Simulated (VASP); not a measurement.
Output of a VASP run:

**OUTCAR**
```
 ion  position               nearest neighbor table
   1  0.000  0.000  0.000-   3 2.71   6 2.71   5 2.72   4 2.72   4 2.72   5 2.72
   2  0.500  0.500  0.500-   4 2.71   5 2.71   3 2.72   6 2.72   3 2.72   6 2.72
   3  0.000  0.277  0.327-   1 2.71   2 2.72   2 2.72
   4  0.500  0.777  0.173-   2 2.71   1 2.72   1 2.72
   5  0.500  0.223  0.827-   2 2.71   1 2.72   1 2.72
   6  0.000  0.723  0.673-   1 2.71   2 2.72   2 2.72
  LATTYP: Found a simple orthorhombic cell.
 ALAT       =     4.1287662938
 B/A-ratio  =     1.5029713440
 C/A-ratio  =     1.5549931102
 Subroutine PRICEL returns:
 Original cell was already a primitive cell.
 Subroutine GETGRP returns: Found  8 space group operations
The static configuration has the point symmetry C_2h.
 The point group associated with its full space group is D_2h.
The dynamic configuration has the point symmetry C_2h.
 Subroutine INISYM returns: Found  8 space group operations
 Subroutine IBZKPT returns following result:
 Found     18 irreducible k-points:

 Following reciprocal coordinates:
            Coordinates               Weight
  0.000000  0.000000  0.000000      1.000000
  0.200000  0.000000  0.000000      2.000000
  0.400000  0.000000  0.000000      2.000000
  0.000000  0.250000  0.000000      2.000000
  0.200000  0.250000  0.000000      4.000000
  0.400000  0.250000  0.000000      4.000000
  0.000000  0.500000  0.000000      1.000000
  0.200000  0.500000  0.000000      2.000000
  0.400000  0.500000  0.000000      2.000000
  0.000000  0.000000  0.333333      2.000000
  0.200000  0.000000  0.333333      4.000000
  0.400000  0.000000  0.333333      4.000000
  0.000000  0.250000  0.333333      4.000000
  0.200000  0.250000  0.333333      8.000000
  0.400000  0.250000  0.333333      8.000000
  0.000000  0.500000  0.333333      2.000000
  0.200000  0.500000  0.333333      4.000000
  0.400000  0.500000  0.333333      4.000000
   k-points           NKPTS =     18   k-points in BZ     NKDIM =     18   number of bands    NBANDS=     28
   number of dos      NEDOS =    301   number of ions     NIONS =      6
   total plane-waves  NPLWV =  47040
   dimension x,y,z NGX =    28 NGY =   40 NGZ =   42
   dimension x,y,z NGXF=    56 NGYF=   80 NGZF=   84
   ions per type =               2   4
   PREC   = accura    normal or accurate (medium, high low for compatibility)
   ISTART =      0    job   : 0-new  1-cont  2-samecut
   ICHARG =      2    charge: 1-file 2-atom 10-const
   ISPIN  =      1    spin polarized calculation?
   LNONCOLLINEAR =      F non collinear calculations
   LSORBIT =      F    spin-orbit coupling
   INIWAV =      1    electr: 0-lowe 1-rand  2-diag
   ENCUT  =  400.0 eV  29.40 Ry    5.42 a.u.   6.73 10.12 10.47*2*pi/ulx,y,z
   NELM   =    100;   NELMIN=  2; NELMDL= -5     # of ELM steps
   EDIFF  = 0.1E-05   stopping-criterion for ELM
   LREAL  =      F    real-space projection
   NLSPLINE    = F    spline interpolate recip. space projectors
   LMAXMIX     =    2 max onsite mixed and CHGCAR
   VOSKOWN=      0    Vosko Wilk Nusair interpolation
   EDIFFG = -.2E-01   stopping-criterion for IOM
   NSW    =     60    number of steps for IOM
   NBLOCK =      1;   KBLOCK =     60    inner block; outer block
   IBRION =      2    ionic relax: 0-MD 1-quasi-New 2-CG
   NFREE  =      1    steps in history (QN), initial steepest desc. (CG)
   ISIF   =      3    stress and relaxation
   ISYM   =      2    0-nonsym 1-usesym 2-fastsym
   TEIN   =    0.0    initial temperature
   TEBEG  =    0.0;   TEEND  =   0.0 temperature during run
   SMASS  =  -3.00    Nose mass-parameter (am)
   PSTRESS=    0.0 pullay stress
   NELECT =      48.0000    total number of electrons
   EFERMI =   0.00;   METHOD = LEGACY
   ISMEAR =     0;   SIGMA  =   0.05  broadening in eV -4-tet -1-fermi 0-gaus
   IALGO  =     38    algorithm
   LDIAG  =      T    sub-space diagonalisation (order eigenvalues)
   IMIX   =      4    mixing-type and parameters
     AMIX     =   0.40;   BMIX     =  1.00
     AMIX_MAG =   1.60;   BMIX_MAG =  1.00
...
```

**OSZICAR**
```
...
DAV:   3    -0.256080789510E+02   -0.30690E+02   -0.30602E+02  1448   0.929E+01
DAV:   4    -0.268892845478E+02   -0.12812E+01   -0.12797E+01  1584   0.185E+01
DAV:   5    -0.269514054851E+02   -0.62121E-01   -0.62111E-01  1564   0.281E+00    0.643E+00
DAV:   6    -0.265993991666E+02    0.35201E+00   -0.97119E-01  1176   0.415E+00    0.424E+00
DAV:   7    -0.265978639230E+02    0.15352E-02   -0.34480E-01  1384   0.291E+00    0.160E+00
DAV:   8    -0.266127858521E+02   -0.14922E-01   -0.45827E-02  1328   0.127E+00    0.191E-01
DAV:   9    -0.266148492104E+02   -0.20634E-02   -0.38397E-03  1584   0.339E-01    0.105E-01
DAV:  10    -0.266158981239E+02   -0.10489E-02   -0.99646E-04  1232   0.157E-01    0.214E-02
DAV:  11    -0.266160176672E+02   -0.11954E-03   -0.15388E-04  1160   0.658E-02    0.138E-02
DAV:  12    -0.266160247861E+02   -0.71189E-05   -0.12904E-05  1368   0.191E-02    0.529E-03
DAV:  13    -0.266160282556E+02   -0.34695E-05   -0.32985E-06   992   0.934E-03    0.194E-03
DAV:  14    -0.266160285280E+02   -0.27244E-06   -0.41969E-07   720   0.398E-03
   1 F= -.26616029E+02 E0= -.26616029E+02  d E =-.266160E+02
       N       E                     dE             d eps       ncg     rms          rms(c)
DAV:   1    -0.266189946209E+02   -0.29664E-02   -0.12540E-01  1080   0.228E+00    0.322E-01
DAV:   2    -0.266172930140E+02    0.17016E-02   -0.84239E-03  1328   0.557E-01    0.137E-01
DAV:   3    -0.266167545555E+02    0.53846E-03   -0.10819E-03  1224   0.213E-01    0.645E-02
DAV:   4    -0.266167122748E+02    0.42281E-04   -0.40225E-04  1704   0.972E-02    0.260E-02
DAV:   5    -0.266167149374E+02   -0.26626E-05   -0.16406E-05  1356   0.264E-02    0.152E-02
DAV:   6    -0.266167132518E+02    0.16856E-05   -0.11788E-05  1784   0.140E-02    0.355E-03
DAV:   7    -0.266167126798E+02    0.57193E-06   -0.34896E-07   700   0.368E-03
   2 F= -.26616713E+02 E0= -.26616713E+02  d E =-.684152E-03
       N       E                     dE             d eps       ncg     rms          rms(c)
DAV:   1    -0.266195553089E+02   -0.28421E-02   -0.14275E-01  1040   0.243E+00    0.343E-01
DAV:   2    -0.266176150751E+02    0.19402E-02   -0.96003E-03  1296   0.594E-01    0.146E-01
DAV:   3    -0.266170018288E+02    0.61325E-03   -0.12323E-03  1196   0.227E-01    0.688E-02
DAV:   4    -0.266169544055E+02    0.47423E-04   -0.45790E-04  1704   0.104E-01    0.277E-02
DAV:   5    -0.266169577412E+02   -0.33357E-05   -0.18801E-05  1372   0.281E-02    0.162E-02
DAV:   6    -0.266169562454E+02    0.14958E-05   -0.13411E-05  1820   0.149E-02    0.380E-03
DAV:   7    -0.266169556317E+02    0.61374E-06   -0.37709E-07   712   0.386E-03
   3 F= -.26616956E+02 E0= -.26616956E+02  d E =-.927104E-03
       N       E                     dE             d eps       ncg     rms          rms(c)
DAV:   1    -0.266175077782E+02   -0.55153E-03   -0.47886E-02  1040   0.128E+00    0.163E-01
DAV:   2    -0.266172338422E+02    0.27394E-03   -0.26989E-03  1108   0.318E-01    0.674E-02
DAV:   3    -0.266171335714E+02    0.10027E-03   -0.21612E-04  1332   0.904E-02    0.334E-02
DAV:   4    -0.266171174696E+02    0.16102E-04   -0.77842E-05  1636   0.533E-02    0.131E-02
DAV:   5    -0.266171208592E+02   -0.33896E-05   -0.90439E-06  1468   0.132E-02    0.655E-03
DAV:   6    -0.266171232962E+02   -0.24370E-05   -0.14038E-06   784   0.587E-03    0.260E-03
DAV:   7    -0.266171242777E+02   -0.98156E-06   -0.49361E-07   652   0.388E-03
   4 F= -.26617124E+02 E0= -.26617124E+02  d E =-.168646E-03
```

OUTCAR:
```
------------------------ aborting loop because EDIFF is reached ----------------------------------------
  FORCE on cell =-STRESS in cart. coord.  units (eV):
  Direction    XX          YY          ZZ          XY          YZ          ZX
  --------------------------------------------------------------------------------------
  Total        0.0085290     -0.0160027     -0.0453702      0.0000000     -0.0000000      0.0000000
  in kB        0.0826949     -0.1551573     -0.4398956      0.0000000     -0.0000000      0.0000000
  external PRESSURE =      -0.1707860 kB  Pullay stress =       0.0000000 kB
  volume of cell :      165.25
      direct lattice vectors                 reciprocal lattice vectors
     4.127251415  0.000000000  0.000000000     0.242292000  0.000000000  0.000000000
     0.000000000  6.217949407 -0.000000000     0.000000000  0.160824724 -0.000000000
     0.000000000  0.000000000  6.439069475     0.000000000  0.000000000  0.155301943
 POSITION                                       TOTAL-FORCE (eV/Angst)
 -----------------------------------------------------------------------------------
      4.12725      0.00000     -0.00000         0.000000     -0.000000      0.000000
      2.06363      3.10897      3.21953         0.000000     -0.000000      0.000000
      4.12725      1.72586      2.11024         0.000000      0.001363      0.009705
      2.06363      4.83484      1.10929         0.000000      0.001363     -0.009705
      2.06363      1.38311      5.32978         0.000000     -0.001363      0.009705
      0.00000      4.49209      4.32882         0.000000     -0.001363     -0.009705
 -----------------------------------------------------------------------------------
    total drift:                                0.000000      0.000000      0.000000
  FREE ENERGIE OF THE ION-ELECTRON SYSTEM (eV)
  ---------------------------------------------------
  free  energy   TOTEN  =       -26.6171242777 eV

  energy  without entropy=      -26.6171242777  energy(sigma->0) =      -26.61712428

 reached required accuracy - stopping structural energy minimisation
```
(Selected blocks of OUTCAR.)

**POSCAR**
```
CaCl2
1
    4.1287662938     0.0000000000     0.0000000000
    0.0000000000     6.2054174256     0.0000000000
    0.0000000000     0.0000000000     6.4202031404
Ca Cl
2 4
Direct
  0.0000000000   0.0000000000   0.0000000000
  0.5000000000   0.5000000000   0.5000000000
  0.0000000000   0.2769541680   0.3268482016
  0.5000000000   0.7769541680   0.1731517984
  0.5000000000   0.2230458320   0.8268482016
  1.0000000000   0.7230458320   0.6731517984
```

Question: Write an INCAR and KPOINTS that could have produced this output.

Answer: One answer among several that fit: the input of the run itself, PBEsol GGA, plane waves, VASP's PBE PAW potentials (set 64).

INCAR:
```
SYSTEM=CaCl2
PREC=Accurate; ENCUT=400; LREAL=.FALSE.
LASPH=.TRUE.
EDIFF=1E-6; NELM=100; ALGO=Normal
ISMEAR=0; SIGMA=0.05
GGA=PS
IBRION=2; NSW=60; ISIF=3
EDIFFG=-0.02
LWAVE=.FALSE.; LCHARG=.FALSE.
```

KPOINTS:
```
Automatic
0
gamma
 5 4 3
0 0 0
```

POTCAR, in this order: Ca_sv Cl (PBE.64 set). Program: vasp_std.

The compound is CaCl2 in the sg58 structure. This run relaxes it. Symmetry was kept, so distortions that lower it aren't found. The start is the result of an earlier pass.
